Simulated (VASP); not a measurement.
# Zr3TiO8 (Pm-3m) in VASP: further runs

Zr3TiO8 is run at these levels: r2SCAN; tasks: single point.

Program: VASP 6.6.1. These are calculated values, not measurements. Logs are shortened: lines on timing, memory, paths and dates and some standing lists are left out, and cuts for length are marked.

### 1 The cell of the first run

Symmetry: Pm-3m, No. 221, cubic system. The conventional cell has a = 5.062 Å, b = 5.062 Å, c = 5.062 Å, α = 90.00°, β = 90.00°, γ = 90.00°. Within 2.9 Å of Ti (site symmetry m-3m) lie 8 O at 2.19 Å. O (site symmetry 3m) has 1 Ti at 2.19 Å and 3 Zr at 2.19 Å and 6 O at 2.53 Å within 2.9 Å. Zr (site symmetry 4/mmm) has 8 O at 2.19 Å within 2.9 Å.

### 2 Single point, r2SCAN

The input, POSCAR:

```
Zr3TiO8
1.0
    5.0623521753      0.0000000000      0.0000000000
    0.0000000000      5.0623521753      0.0000000000
    0.0000000000      0.0000000000      5.0623521753
Ti O Zr
1 8 3
Direct
    0.0000000000      0.0000000000      0.0000000000
    0.2500000000      0.2500000000      0.7500000000
    0.2500000000      0.7500000000      0.7500000000
    0.2500000000      0.7500000000      0.2500000000
    0.2500000000      0.2500000000      0.2500000000
    0.7500000000      0.2500000000      0.2500000000
    0.7500000000      0.7500000000      0.2500000000
    0.7500000000      0.7500000000      0.7500000000
    0.7500000000      0.2500000000      0.7500000000
    0.0000000000      0.5000000000      0.5000000000
    0.5000000000      0.0000000000      0.5000000000
    0.5000000000      0.5000000000      0.0000000000
```

The input, INCAR.step1:

```
SYSTEM = Zr3TiO8
ALGO = Normal ; EDIFF = 1E-5
ENCUT = 660 ; GGA = PE
GGA_COMPAT = .FALSE. ; ISMEAR = 0
LASPH = .TRUE. ; LCHARG = .FALSE.
LREAL = .FALSE. ; LWAVE = .TRUE.
NBANDS = 60 ; NELM = 120
PREC = Accurate ; SIGMA = 0.1
```

The input, INCAR.step2:

```
SYSTEM = Zr3TiO8
ALGO = Normal ; EDIFF = 1E-6
ENCUT = 660 ; GGA_COMPAT = .FALSE.
ISIF = 2 ; ISMEAR = 0
ISTART = 1 ; LASPH = .TRUE.
LCHARG = .TRUE. ; LELF = .TRUE.
LMIXTAU = .TRUE. ; LREAL = .FALSE.
LVHAR = .TRUE. ; LWAVE = .FALSE.
METAGGA = R2SCAN ; NBANDS = 60
NELM = 120 ; PREC = Accurate
SIGMA = 0.1
```

The input, KPOINTS:

```
k-points
0
G
  4 4 4
  0 0 0
```

Potentials or basis: VASP PAW PBE potentials, release 64 (Ti_sv, O, Zr_sv).

On the command line:

```sh
cat potpaw_PBE.64/Ti_sv/POTCAR potpaw_PBE.64/O/POTCAR potpaw_PBE.64/Zr_sv/POTCAR > POTCAR
cp INCAR.step1 INCAR
mpirun -np 1 vasp_std > vasp.out
cp INCAR.step2 INCAR
mpirun -np 1 vasp_std > vasp.out
```

OUTCAR:

```text
SYSTEM = Zr3TiO8
   EDIFF = 1E-6
   ENCUT = 660
   ISIF = 2
   ISMEAR = 0
   ISTART = 1
   LASPH = .TRUE.
   LREAL = .FALSE.
   METAGGA = R2SCAN
   NELM = 120
   PREC = Accurate

 ion  position               nearest neighbor table
   1  0.000  0.000  0.000-   2 2.19   3 2.19   4 2.19   5 2.19   6 2.19   7 2.19   8 2.19   9 2.19

   2  0.250  0.250  0.750-   1 2.19  10 2.19  11 2.19  12 2.19
   3  0.250  0.750  0.750-   1 2.19  10 2.19  11 2.19  12 2.19
   4  0.250  0.750  0.250-   1 2.19  10 2.19  11 2.19  12 2.19
   5  0.250  0.250  0.250-   1 2.19  10 2.19  11 2.19  12 2.19
   6  0.750  0.250  0.250-   1 2.19  10 2.19  11 2.19  12 2.19
   7  0.750  0.750  0.250-   1 2.19  10 2.19  11 2.19  12 2.19
   8  0.750  0.750  0.750-   1 2.19  10 2.19  11 2.19  12 2.19
   9  0.750  0.250  0.750-   1 2.19  10 2.19  11 2.19  12 2.19
  10  0.000  0.500  0.500-   2 2.19   3 2.19   4 2.19   5 2.19   6 2.19   7 2.19   8 2.19   9 2.19
                            11 3.58  12 3.58  12 3.58  11 3.58  11 3.58  12 3.58  12 3.58  11 3.58
  11  0.500  0.000  0.500-   2 2.19   3 2.19   4 2.19   5 2.19   6 2.19   7 2.19   8 2.19   9 2.19
                            10 3.58  12 3.58  12 3.58  10 3.58  12 3.58  12 3.58  10 3.58  10 3.58
  12  0.500  0.500  0.000-   2 2.19   3 2.19   4 2.19   5 2.19   6 2.19   7 2.19   8 2.19   9 2.19
                            10 3.58  11 3.58  10 3.58  11 3.58  11 3.58  11 3.58  10 3.58  10 3.58

  LATTYP: Found a simple cubic cell.
 ALAT       =     5.0623521753

  Lattice vectors:

 A1 = (   5.0623521753,   0.0000000000,   0.0000000000)
 A2 = (   0.0000000000,   5.0623521753,   0.0000000000)
 A3 = (   0.0000000000,   0.0000000000,   5.0623521753)

Analysis of symmetry for initial positions (statically):
=====================================================================
 Subroutine PRICEL returns:
 Original cell was already a primitive cell.

 Routine SETGRP: Setting up the symmetry group for a
 simple cubic supercell.

 Subroutine GETGRP returns: Found 48 space group operations
 (whereof 48 operations were pure point group operations)
 out of a pool of 48 trial point group operations.

The static configuration has the point symmetry O_h .

Analysis of symmetry for dynamics (positions and initial velocities):
=====================================================================
 Subroutine PRICEL returns:
 Original cell was already a primitive cell.

 Routine SETGRP: Setting up the symmetry group for a
 simple cubic supercell.

 Subroutine GETGRP returns: Found 48 space group operations
 (whereof 48 operations were pure point group operations)
 out of a pool of 48 trial point group operations.

The dynamic configuration has the point symmetry O_h .

 Subroutine INISYM returns: Found 48 space group operations
 (whereof 48 operations are pure point group operations),
 and found     1 'primitive' translations

----------------------------------------------------------------------------------------

                                     Primitive cell

  volume of cell :     129.7350

  direct lattice vectors                    reciprocal lattice vectors
     5.062352175  0.000000000  0.000000000     0.197536632  0.000000000  0.000000000
     0.000000000  5.062352175  0.000000000     0.000000000  0.197536632  0.000000000
     0.000000000  0.000000000  5.062352175     0.000000000  0.000000000  0.197536632

  length of vectors
     5.062352175  5.062352175  5.062352175     0.197536632  0.197536632  0.197536632

  position of ions in fractional coordinates (direct lattice)
     0.000000000  0.000000000  0.000000000
     0.250000000  0.250000000  0.750000000
     0.250000000  0.750000000  0.750000000
     0.250000000  0.750000000  0.250000000
     0.250000000  0.250000000  0.250000000
     0.750000000  0.250000000  0.250000000
     0.750000000  0.750000000  0.250000000
     0.750000000  0.750000000  0.750000000
     0.750000000  0.250000000  0.750000000
     0.000000000  0.500000000  0.500000000
     0.500000000  0.000000000  0.500000000
     0.500000000  0.500000000  0.000000000

  ion indices of the primitive-cell ions
   primitive index   ion index
                 1           1
                 2           2
                 3           3
                 4           4
                 5           5
                 6           6
                 7           7
                 8           8
                 9           9
                10          10
                11          11
                12          12

----------------------------------------------------------------------------------------

 KPOINTS: k-points

Automatic generation of k-mesh.
 Grid dimensions read from file:
 generate k-points for:    4    4    4

 Generating k-lattice:

  Cartesian coordinates                     Fractional coordinates (reciprocal lattice)
     0.049384158  0.000000000  0.000000000     0.250000000  0.000000000  0.000000000
     0.000000000  0.049384158  0.000000000     0.000000000  0.250000000  0.000000000
     0.000000000  0.000000000  0.049384158     0.000000000  0.000000000  0.250000000

  Length of vectors
     0.049384158  0.049384158  0.049384158

  Shift w.r.t. Gamma in fractional coordinates (k-lattice)
     0.000000000  0.000000000  0.000000000

 Subroutine IBZKPT returns following result:
 ===========================================

 Found     10 irreducible k-points:

 Following reciprocal coordinates:
            Coordinates               Weight
  0.000000  0.000000  0.000000      1.000000
  0.250000  0.000000  0.000000      6.000000
  0.500000  0.000000  0.000000      3.000000
  0.250000  0.250000  0.000000     12.000000
  0.500000  0.250000  0.000000     12.000000
  0.500000  0.500000  0.000000      3.000000
  0.250000  0.250000  0.250000      8.000000
  0.500000  0.250000  0.250000     12.000000
  0.500000  0.500000  0.250000      6.000000
  0.500000  0.500000  0.500000      1.000000
   k-points           NKPTS =     10   k-points in BZ     NKDIM =     10   number of bands    NBANDS=     60
   number of dos      NEDOS =    301   number of ions     NIONS =     12
   total plane-waves  NPLWV =  74088
   dimension x,y,z NGX =    42 NGY =   42 NGZ =   42
   dimension x,y,z NGXF=    84 NGYF=   84 NGZF=   84
   ions per type =               1   8   3
   NGX,Y,Z   is equivalent  to a cutoff of  13.79, 13.79, 13.79 a.u.
   NGXF,Y,Z  is equivalent  to a cutoff of  27.59, 27.59, 27.59 a.u.
 SYSTEM =  Zr3TiO8
   PREC   = accura    normal or accurate (medium, high low for compatibility)
   ISTART =      1    job   : 0-new  1-cont  2-samecut
   ICHARG =      0    charge: 1-file 2-atom 10-const
   ISPIN  =      1    spin polarized calculation?
   LNONCOLLINEAR =      F non collinear calculations
   LSORBIT =      F    spin-orbit coupling
   LASPH  =      T    aspherical Exc in radial PAW
   ENCUT  =  660.0 eV  48.51 Ry    6.96 a.u.  10.60 10.60 10.60*2*pi/ulx,y,z
   NELM   =    120;   NELMIN=  2; NELMDL=  0     # of ELM steps
   EDIFF  = 0.1E-05   stopping-criterion for ELM
   LREAL  =      F    real-space projection
[... 7 lines left out ...]
   TEBEG  =    0.0;   TEEND  =   0.0 temperature during run
   PSTRESS=    0.0 pullay stress
   NELECT =      96.0000    total number of electrons
   NUPDOWN=      -1.0000    fix difference up-down
   EMIN   =  10.00;   EMAX   =-10.00  energy-range for DOS
   EFERMI =   0.00;   METHOD = LEGACY
   ISMEAR =     0;   SIGMA  =   0.10  broadening in eV -4-tet -1-fermi 0-gaus
   EFERMI_NEDOS =   21; number of points for ismear=-14 and -15
   IALGO  =     38    algorithm
   IMIX   =      4    mixing-type and parameters
     AMIX     =   0.40;   BMIX     =  1.00
     AMIX_MAG =   1.60;   BMIX_MAG =  1.00
  volume/ion in A,a.u.               =      10.81        72.96
  Fermi-wavevector in a.u.,A,eV,Ry     =   1.480743  2.798198 29.832113  2.192598
  Thomas-Fermi vector in A             =   2.594739
   LORBIT       =      0    0 simple, 1 ext, 2 COOP (PROOUT), +10 PAW based schemes
   METAGGA = R2SCAN    functional components
   LHFCALC =     F    Hartree Fock is set to
   AEXX    =    0.0000 exact exchange contribution
   IVDW    =     0    specifies the selected vdW correction
   LEPSILON=     F    determine dielectric tensor
   LRPA    =     F    only Hartree local field effects (RPA)
 non-spin polarized calculation
 Gauss-broadening in eV      SIGMA  =   0.10
  energy-cutoff  :      660.00
  volume of cell :      129.73
 maximum number of plane-waves:      5030
   NGX = 21   NGY = 21   NGZ = 21

 number of electron      95.9999981 magnetization

 Free energy of the ion-electron system (eV)
  ---------------------------------------------------
  ext. energy  EPLUGINS =         0.00000000
  ---------------------------------------------------
  free energy    TOTEN  =      -171.13019211 eV

  energy without entropy =     -171.13019211  energy(sigma->0) =     -171.13019211

 E-fermi :   7.3655     XC(G=0): -12.4942

 val. band max:        6.7604414520   @ k =   0.0000   0.0000   0.0000
 cond. band min:       8.4982246717   @ k =   0.0000   0.0000   0.0000
 fundamental gap:      1.7377832197
 Fermi energy:         7.3654669089

 k-point     1 :       0.0000    0.0000    0.0000
  band No.  band energies     occupation
      1     -53.5836      2.00000
      2     -42.9506      2.00000
      3     -42.8973      2.00000
      4     -42.8973      2.00000
      5     -28.6618      2.00000
      6     -28.6618      2.00000
[... 52 lines left out ...]
     59      11.9291      0.00000
     60      13.5980      0.00000

 k-point     2 :       0.2500    0.0000    0.0000
  band No.  band energies     occupation
      1     -53.5836      2.00000
      2     -42.9438      2.00000
      3     -42.9041      2.00000
      4     -42.8973      2.00000
      5     -28.6616      2.00000
      6     -28.6616      2.00000
[... 52 lines left out ...]
     59      11.8517      0.00000
     60      13.5680      0.00000

 k-point     3 :       0.5000    0.0000    0.0000
  band No.  band energies     occupation
      1     -53.5836      2.00000
      2     -42.9329      2.00000
      3     -42.9151      2.00000
      4     -42.8972      2.00000
      5     -28.6615      2.00000
      6     -28.6614      2.00000
[... 430 lines left out ...]
     59      11.8106      0.00000
     60      13.3688      0.00000

 k-point    10 :       0.5000    0.5000    0.5000
  band No.  band energies     occupation
      1     -53.5835      2.00000
      2     -42.9149      2.00000
      3     -42.9149      2.00000
      4     -42.9149      2.00000
      5     -28.6622      2.00000
      6     -28.6622      2.00000
[... 52 lines left out ...]
     59      11.6674      0.00000
     60      13.3598      0.00000

------------------------ aborting loop because EDIFF is reached ----------------------------------------

  FORCE on cell =-STRESS in cart. coord.  units (eV):
  Direction    XX          YY          ZZ          XY          YZ          ZX
  --------------------------------------------------------------------------------------
  -------------------------------------------------------------------------------------
  Total       -3.6838957     -3.6838957     -3.6838957     -0.0000000      0.0000000     -0.0000000
  in kB      -45.4947038    -45.4947038    -45.4947038     -0.0000000      0.0000000     -0.0000000
  external PRESSURE =     -45.4947038 kB  Pullay stress =       0.0000000 kB

 VOLUME and BASIS-vectors are now :
 -----------------------------------------------------------------------------
  energy-cutoff  :      660.00
  volume of cell :      129.73
      direct lattice vectors                 reciprocal lattice vectors
     5.062352175  0.000000000  0.000000000     0.197536632  0.000000000  0.000000000
     0.000000000  5.062352175  0.000000000     0.000000000  0.197536632  0.000000000
     0.000000000  0.000000000  5.062352175     0.000000000  0.000000000  0.197536632

 POSITION                                       TOTAL-FORCE (eV/Angst)
 -----------------------------------------------------------------------------------
      0.00000      0.00000      0.00000         0.000000      0.000000     -0.000000
      1.26559      1.26559      3.79676        -0.512692     -0.512692      0.512692
      1.26559      3.79676      3.79676        -0.512692      0.512692      0.512692
      1.26559      3.79676      1.26559        -0.512692      0.512692     -0.512692
      1.26559      1.26559      1.26559        -0.512692     -0.512692     -0.512692
      3.79676      1.26559      1.26559         0.512692     -0.512692     -0.512692
      3.79676      3.79676      1.26559         0.512692      0.512692     -0.512692
      3.79676      3.79676      3.79676         0.512692      0.512692      0.512692
      3.79676      1.26559      3.79676         0.512692     -0.512692      0.512692
      0.00000      2.53118      2.53118         0.000000      0.000000     -0.000000
      2.53118      0.00000      2.53118         0.000000      0.000000     -0.000000
      2.53118      2.53118      0.00000         0.000000      0.000000     -0.000000
 -----------------------------------------------------------------------------------
    total drift:                                0.000000      0.000000      0.000000

  FREE ENERGIE OF THE ION-ELECTRON SYSTEM (eV)
  ---------------------------------------------------
  free  energy   TOTEN  =      -171.1301921139 eV

  energy  without entropy=     -171.1301921139  energy(sigma->0) =     -171.13019211
```

Wall time 7.6 min (1 thread of Oxide Virtual Turin-like, shared host); peak memory 0.3 GiB.

Results:

| Item | Value |
| --- | --- |
| Free energy | -171.1302 eV |
| Pressure | -4.5 GPa |
| Band gap on the k mesh | 1.74 eV |

Levels at points of the mesh, in eV from the valence-band top:
```csv
k point,band 46,band 47,band 48,band 49,band 50,band 51
"(0.00, 0.00, 0.00)",-0.21,-0.21,0.00,1.74,1.74,3.38
"(0.50, 0.00, 0.00)",-0.79,-0.42,-0.29,1.88,1.98,3.24
"(0.50, 0.50, 0.00)",-0.83,-0.83,-0.82,1.81,2.19,2.41
"(0.50, 0.50, 0.50)",-1.80,-1.80,-1.80,1.81,1.81,2.77
```

Caveat: the cell stands under tension; the PAW data sets were made with another functional, which shifts forces and pressure a little.

### 3 Single point, r2SCAN

This run uses another cell than the first one, of 10.56 Å³/atom.

The input, POSCAR:

```
Zr3TiO8
1.0
    5.0224823829      0.0000000000      0.0000000000
    0.0000000000      5.0224823829      0.0000000000
    0.0000000000      0.0000000000      5.0224823829
Ti O Zr
1 8 3
Direct
    0.0000000000      0.0000000000      0.0000000000
    0.2454138192      0.2454138192      0.7545861808
    0.2454138192      0.7545861808      0.7545861808
    0.2454138192      0.7545861808      0.2454138192
    0.2454138192      0.2454138192      0.2454138192
    0.7545861808      0.2454138192      0.2454138192
    0.7545861808      0.7545861808      0.2454138192
    0.7545861808      0.7545861808      0.7545861808
    0.7545861808      0.2454138192      0.7545861808
    0.0000000000      0.5000000000      0.5000000000
    0.5000000000      0.0000000000      0.5000000000
    0.5000000000      0.5000000000      0.0000000000
```

The input, INCAR.step1:

```
PREC = Accurate ; ENCUT = 660
ISMEAR = 0 ; SIGMA = 0.02
LREAL = False ; LASPH = True
NELM = 120 ; NBANDS = 60
GGA = PE ; ALGO = Normal
EDIFF = 1E-5 ; LWAVE = True
LCHARG = False ; GGA_COMPAT = False
```

The input, INCAR.step2:

```
PREC = Accurate ; ENCUT = 660
EDIFF = 1E-6 ; ISMEAR = 0
SIGMA = 0.02 ; LREAL = False
LASPH = True ; NELM = 120
ALGO = Normal ; ISIF = 2
LWAVE = False ; LCHARG = False
METAGGA = R2SCAN ; LMIXTAU = True
NBANDS = 60 ; ISTART = 1
GGA_COMPAT = False
```

The input, KPOINTS:

```
regular mesh
0
Gamma
  6 6 6
```

Potentials or basis: VASP PAW PBE potentials, release 64 (Ti_sv, O, Zr_sv).

On the command line:

```sh
cat potpaw_PBE.64/Ti_sv/POTCAR potpaw_PBE.64/O/POTCAR potpaw_PBE.64/Zr_sv/POTCAR > POTCAR
cp INCAR.step1 INCAR
mpirun -np 1 vasp_std > vasp.out
cp INCAR.step2 INCAR
mpirun -np 1 vasp_std > vasp.out
```

Wall time 18 min (1 thread of Oxide Virtual Turin-like, shared host); peak memory 0.36 GiB.

The run converged. Its results:

```
Free energy            : -171.3088 eV
Pressure               : 0.3 GPa
Largest force          : 0.020 eV/Å
Band gap on the k mesh : 2.07 eV
```

Forces in eV/Å, atoms in the order of the input:
```
Ti   0.000  0.000  0.000
O    0.012  0.012 -0.012
O    0.012 -0.012 -0.012
O    0.012 -0.012  0.012
O    0.012  0.012  0.012
O   -0.012  0.012  0.012
O   -0.012 -0.012  0.012
O   -0.012 -0.012 -0.012
O   -0.012  0.012 -0.012
Zr   0.000  0.000  0.000
Zr   0.000  0.000  0.000
Zr   0.000  0.000  0.000
```

Levels at points of the mesh, in eV from the valence-band top:
```tsv
k point	band 44	band 45	band 46	band 47	band 48	band 49	band 50	band 51	band 52	band 53
(0.00, 0.00, 0.00)	-0.70	-0.70	-0.10	-0.10	0.00	2.07	2.07	3.56	3.87	3.87
(0.50, 0.00, 0.00)	-0.81	-0.72	-0.72	-0.34	-0.24	2.22	2.34	3.76	3.76	4.36
(0.50, 0.50, 0.00)	-2.04	-1.04	-0.76	-0.76	-0.67	2.14	2.56	2.66	4.13	4.13
(0.50, 0.50, 0.50)	-1.92	-1.92	-1.92	-1.70	-1.70	2.13	2.13	3.10	3.10	3.10
```

Caveat: the PAW data sets were made with another functional, which shifts forces and pressure a little. A k mesh can miss the band edges.
